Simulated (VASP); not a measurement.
# TiMo (F-43m) in VASP: further runs

The runs below take TiMo through single point, relaxation of cell and atoms, with PBE.

Everything below comes from runs of VASP 6.6.1. Logs are shortened: lines on timing, memory, paths and dates and some standing lists are left out, and cuts for length are marked.

## Step 1: The cell of the first run

Symmetry: F-43m, No. 216, cubic system. Conventional cell: a = 5.634 Å, b = 5.634 Å, c = 5.634 Å, α = 90.00°, β = 90.00°, γ = 90.00°. Ti (site symmetry -43m) has 4 Mo at 2.44 Å within 3.2 Å. Mo (site symmetry -43m) has 4 Ti at 2.44 Å within 3.2 Å.

The cell was generated, and may not be a known phase.

## Step 2: Single point, PBE, collinear spin

Input file INCAR:

```
PREC     = Accurate       # precision mode
ENCUT    = 500            # plane-wave cutoff, eV
EDIFF    = 1E-6           # SCF threshold, eV
ISMEAR   = 0              # smearing method
SIGMA    = 0.1            # smearing width, eV
LREAL    = False          # projectors in reciprocal space
LASPH    = True           # aspherical terms in the spheres
NELM     = 200            # most SCF steps
ALGO     = Normal         # electronic algorithm
ISIF     = 2              # what is computed and relaxed
LWAVE    = False          # write WAVECAR
LCHARG   = False          # write CHGCAR
ISPIN    = 2              # spin polarisation
MAGMOM   = 1 1            # initial moments
LORBIT   = 11             # projections on sites
LMAXMIX  = 4              # l up to which the mixer works
GGA      = PE             # functional
NBANDS   = 24             # bands
GGA_COMPAT= False
```

Input file KPOINTS:

```
Automatic mesh
0
Gamma
  6 6 6
```

Input file POSCAR:

```
TiMo
1.0
    0.0000000000      2.8168077090      2.8168077090
    2.8168077090      0.0000000000      2.8168077090
    2.8168077090      2.8168077090      0.0000000000
Ti Mo
1 1
Direct
    0.0000000000      0.0000000000      0.0000000000
    0.7500000000      0.7500000000      0.7500000000
```

Potentials or basis: VASP PAW PBE potentials, release 64 (Ti_sv, Mo_sv).

Launch:

```bash
> cat potpaw_PBE.64/Ti_sv/POTCAR potpaw_PBE.64/Mo_sv/POTCAR > POTCAR
> mpirun -np 1 vasp_std > vasp.out
```

OUTCAR:

```text
PREC = Accurate
   ENCUT = 500
   EDIFF = 1E-6
   ISMEAR = 0
   LREAL = False
   LASPH = True
   NELM = 200
   ISIF = 2
   ISPIN = 2
   LORBIT = 11
   GGA = PE

 ion  position               nearest neighbor table
   1  0.000  0.000  0.000-   2 2.44   2 2.44   2 2.44   2 2.44
   2  0.750  0.750  0.750-   1 2.44   1 2.44   1 2.44   1 2.44

  LATTYP: Found a face centered cubic cell.
 ALAT       =     5.6336154180

  Lattice vectors:

 A1 = (   0.0000000000,   2.8168077090,   2.8168077090)
 A2 = (   2.8168077090,   0.0000000000,   2.8168077090)
 A3 = (   2.8168077090,   2.8168077090,   0.0000000000)

Analysis of symmetry for initial positions (statically):
=====================================================================
 Subroutine PRICEL returns:
 Original cell was already a primitive cell.

 Routine SETGRP: Setting up the symmetry group for a
 face centered cubic supercell.

 Subroutine GETGRP returns: Found 24 space group operations
 (whereof 24 operations were pure point group operations)
 out of a pool of 48 trial point group operations.

The static configuration has the point symmetry T_d .

Analysis of symmetry for dynamics (positions and initial velocities):
=====================================================================
 Subroutine PRICEL returns:
 Original cell was already a primitive cell.

 Routine SETGRP: Setting up the symmetry group for a
 face centered cubic supercell.

 Subroutine GETGRP returns: Found 24 space group operations
 (whereof 24 operations were pure point group operations)
 out of a pool of 48 trial point group operations.

The dynamic configuration has the point symmetry T_d .

Analysis of structural, dynamic, and magnetic symmetry:
=====================================================================
 Subroutine PRICEL returns:
 Original cell was already a primitive cell.

 Routine SETGRP: Setting up the symmetry group for a
 face centered cubic supercell.

 Subroutine GETGRP returns: Found 24 space group operations
 (whereof 24 operations were pure point group operations)
 out of a pool of 48 trial point group operations.

The overall configuration has the point symmetry T_d .

 Subroutine INISYM returns: Found 24 space group operations
 (whereof 24 operations are pure point group operations),
 and found     1 'primitive' translations

----------------------------------------------------------------------------------------

                                     Primitive cell

[... 103 lines left out ...]
  Fermi-wavevector in a.u.,A,eV,Ry     =   1.366571  2.582444 25.409088  1.867515
  Thomas-Fermi vector in A             =   2.492700
   LORBIT       =     11    0 simple, 1 ext, 2 COOP (PROOUT), +10 PAW based schemes
   GGA     = PE    functional components
   LHFCALC =     F    Hartree Fock is set to
   AEXX    =    0.0000 exact exchange contribution
   IVDW    =     0    specifies the selected vdW correction
   LEPSILON=     F    determine dielectric tensor
   LRPA    =     F    only Hartree local field effects (RPA)
 spin polarized calculation
 Gauss-broadening in eV      SIGMA  =   0.10
  energy-cutoff  :      500.00
  volume of cell :       44.70
 maximum number of plane-waves:      1158
 NGX is ok and might be reduce to    30
   NGX = 15   NGY = 15   NGZ = 15

 number of electron      26.0000005 magnetization       1.0292510

 Free energy of the ion-electron system (eV)
  ---------------------------------------------------
  ext. energy  EPLUGINS =         0.00000000
  ---------------------------------------------------
  free energy    TOTEN  =       -14.12966673 eV

  energy without entropy =      -14.11553867  energy(sigma->0) =      -14.12260270

 E-fermi :   6.0970     XC(G=0): -10.5117

 val. band max:        6.0838010515   @ k =  -0.3333   0.5000   0.1667
 cond. band min:       6.1633737339   @ k =  -0.3333   0.3333   0.0000
 fundamental gap:      0.0795726825
 Fermi energy:         6.0969809103

 spin component 1

 k-point     1 :       0.0000    0.0000    0.0000
  band No.  band energies     occupation
      1     -53.8809      1.00000
      2     -50.1430      1.00000
      3     -28.2184      1.00000
      4     -28.2184      1.00000
      5     -28.2184      1.00000
      6     -26.3581      1.00000
[... 421 lines left out ...]
     23      18.5852      0.00000
     24      19.1553      0.00000
 Fermi energy:         6.0969809103

 spin component 2

 k-point     1 :       0.0000    0.0000    0.0000
  band No.  band energies     occupation
      1     -53.4452      1.00000
      2     -49.9769      1.00000
      3     -27.7556      1.00000
      4     -27.7556      1.00000
      5     -27.7556      1.00000
      6     -26.1695      1.00000
[... 421 lines left out ...]
     23      18.7188      0.00000
     24      19.2936      0.00000

------------------------ aborting loop because EDIFF is reached ----------------------------------------

  FORCE on cell =-STRESS in cart. coord.  units (eV):
  Direction    XX          YY          ZZ          XY          YZ          ZX
  --------------------------------------------------------------------------------------
  -------------------------------------------------------------------------------------
  Total        0.1962612      0.1962612      0.1962612      0.0000000      0.0000000      0.0000000
  in kB        7.0346653      7.0346653      7.0346653      0.0000000      0.0000000      0.0000000
  external PRESSURE =       7.0346653 kB  Pullay stress =       0.0000000 kB

 VOLUME and BASIS-vectors are now :
 -----------------------------------------------------------------------------
  energy-cutoff  :      500.00
  volume of cell :       44.70
      direct lattice vectors                 reciprocal lattice vectors
     0.000000000  2.816807709  2.816807709    -0.177505904  0.177505904  0.177505904
     2.816807709  0.000000000  2.816807709     0.177505904 -0.177505904  0.177505904
     2.816807709  2.816807709  0.000000000     0.177505904  0.177505904 -0.177505904

 POSITION                                       TOTAL-FORCE (eV/Angst)
 -----------------------------------------------------------------------------------
      0.00000      0.00000      0.00000        -0.000000      0.000000      0.000000
      4.22521      4.22521      4.22521         0.000000     -0.000000      0.000000
 -----------------------------------------------------------------------------------
    total drift:                                0.000001      0.000001      0.000001

  FREE ENERGIE OF THE ION-ELECTRON SYSTEM (eV)
  ---------------------------------------------------
  free  energy   TOTEN  =       -14.1296667330 eV

  energy  without entropy=      -14.1155386743  energy(sigma->0) =      -14.12260270

 total charge

# of ion       s       p       d       tot
------------------------------------------
    1        2.317   6.052   2.155  10.524
    2        2.323   6.006   4.392  12.721
--------------------------------------------------
tot          4.640  12.058   6.548  23.245

 magnetization (x)

# of ion       s       p       d       tot
------------------------------------------
    1        0.003   0.035   0.173   0.210
    2        0.041   0.007   0.708   0.756
--------------------------------------------------
tot          0.044   0.042   0.880   0.966
```

OSZICAR:

```text
N       E                     dE             d eps       ncg     rms          rms(c)
DAV:   1     0.298493328939E+03    0.29849E+03   -0.13795E+04  1536   0.116E+03
DAV:   2    -0.102744276075E+01   -0.29952E+03   -0.28754E+03  1664   0.376E+02
DAV:   3    -0.144170106738E+02   -0.13390E+02   -0.13046E+02  2080   0.810E+01
DAV:   4    -0.148099243849E+02   -0.39291E+00   -0.39156E+00  1776   0.116E+01
DAV:   5    -0.148226629153E+02   -0.12739E-01   -0.12737E-01  2056   0.175E+00    0.113E+01
DAV:   6    -0.163113063795E+02   -0.14886E+01   -0.13342E+01  1584   0.292E+01    0.160E+01
DAV:   7    -0.141208990255E+02    0.21904E+01   -0.13985E+01  1592   0.303E+01    0.439E+00
DAV:   8    -0.141115576032E+02    0.93414E-02   -0.48973E-01  1808   0.641E+00    0.228E+00
DAV:   9    -0.141315338613E+02   -0.19976E-01   -0.61744E-02  1832   0.185E+00    0.145E+00
DAV:  10    -0.141281245724E+02    0.34093E-02   -0.26241E-02  1728   0.144E+00    0.552E-01
DAV:  11    -0.141295720691E+02   -0.14475E-02   -0.76155E-03  1736   0.674E-01    0.117E-01
DAV:  12    -0.141296918285E+02   -0.11976E-03   -0.13003E-03  2000   0.341E-01    0.103E-01
DAV:  13    -0.141296688314E+02    0.22997E-04   -0.26278E-04  1712   0.132E-01    0.254E-02
DAV:  14    -0.141296665772E+02    0.22542E-05   -0.19769E-05  1800   0.349E-02    0.897E-03
DAV:  15    -0.141296667330E+02   -0.15581E-06   -0.22976E-06  1384   0.137E-02
   1 F= -.14129667E+02 E0= -.14122603E+02  d E =-.141281E-01  mag=     1.0298
```

stdout:

```text
POSCAR found type information on POSCAR TiMo
 POSCAR found :  2 types and       2 ions
 scaLAPACK will be used
 LDA part: xc-table for (Slater+PW92), standard interpolation
 POSCAR, INCAR and KPOINTS ok, starting setup
 FFT: planning ... GRIDC
 FFT: planning ... GRID_SOFT
 FFT: planning ... GRID
 WAVECAR not read
 entering main loop
```

Run time: 25 s. Hardware: 1 thread of Intel Xeon 8481C, shared host; peak memory 0.19 GiB.

Results:

```
Free energy                                           : -14.1297 eV
Pressure                                              : 0.7 GPa
Net moment                                            : 1.03 μB per cell
Site moments                                          : Ti +0.21; Mo +0.76 μB
Valence electrons inside the program's atomic spheres : Ti 10.52; Mo 12.72
```

## Step 3: Relaxation of cell and atoms, PBE

This run uses another cell than the first one, of 19.71 Å³/atom.

Input file INCAR:

```
SYSTEM = TiMo
PREC = Accurate
ENCUT = 500
EDIFF = 1E-7
ISMEAR = 0
SIGMA = 0.1
LREAL = .FALSE.
LASPH = .TRUE.
NELM = 120
ALGO = Normal
ISIF = 3
LWAVE = .FALSE.
LCHARG = .FALSE.
GGA = PE
IBRION = 2
NSW = 90
EDIFFG = -0.04
GGA_COMPAT = .FALSE.
NELMIN = 4
```

Input file KPOINTS:

```
regular mesh
0
G
  6 6 6
  0 0 0
```

Input file POSCAR:

```
TiMo
1.0
    0.0000000000      2.7014240900      2.7014240900
    2.7014240900      0.0000000000      2.7014240900
    2.7014240900      2.7014240900      0.0000000000
Ti Mo
1 1
Direct
    0.0000000000      0.0000000000      0.0000000000
    0.2500000000      0.2500000000      0.2500000000
```

Potentials or basis: VASP PAW PBE potentials, release 64 (Ti_sv, Mo_sv).

Launch:

```bash
> cat potpaw_PBE.64/Ti_sv/POTCAR potpaw_PBE.64/Mo_sv/POTCAR > POTCAR
> mpirun -np 1 vasp_std > vasp.out
```

Wall time 42 s (1 thread of Intel Xeon 8481C, shared host); peak memory 0.16 GiB.

It converged, with:

| Quantity | Value |
| --- | --- |
| Free energy | -14.1130 eV |
| Relaxed volume | 22.34 Å³/atom |
| Relaxed cell | a = 3.983 Å, b = 3.983 Å, c = 3.983 Å, α = 60.00°, β = 60.00°, γ = 60.00° |
| Space group after relaxing (to 0.1 Å) | F-43m (No. 216) |
| Energy gained by relaxing | 83.8 meV/atom |
| Ionic steps | 3 |
| Pressure after relaxing | 0.0 GPa |
| Band gap on the k mesh | zero (bands 13 and 14 overlap by 1.05 eV) |

Step by step:
| step | energy change (eV) | largest force (eV/Å) | pressure (GPa) | volume (Å³) |
| --- | --- | --- | --- | --- |
| 1 | 0.0000 | 0.0000 | 11.29 | 39.43 |
| 2 | -0.1216 | 0.0000 | -4.39 | 47.90 |
| 3 | -0.1677 | 0.0000 | 0.02 | 44.68 |

Final structure:
```xyz
2
Lattice="0.0000 2.8165 2.8165 2.8165 0.0000 2.8165 2.8165 2.8165 0.0000" Properties=species:S:1:pos:R:3 pbc="T T T"
Ti    0.0000    0.0000    0.0000
Mo    1.4083    1.4083    1.4083
```

Levels at points of the mesh, in eV from the Fermi level:
```csv
k point,band 11,band 12,band 13,band 14,band 15,band 16
"(0.00, 0.00, 0.00)",-1.18,-0.60,-0.60,-0.60,1.94,1.94
"(0.50, 0.00, 0.00)",-1.12,-1.12,-0.57,-0.57,0.60,2.80
"(0.50, 0.50, 0.00)",-0.50,-0.50,0.40,0.54,0.99,1.79
```

The gap in the log of VASP goes by the Fermi energy; the results here count the filled bands.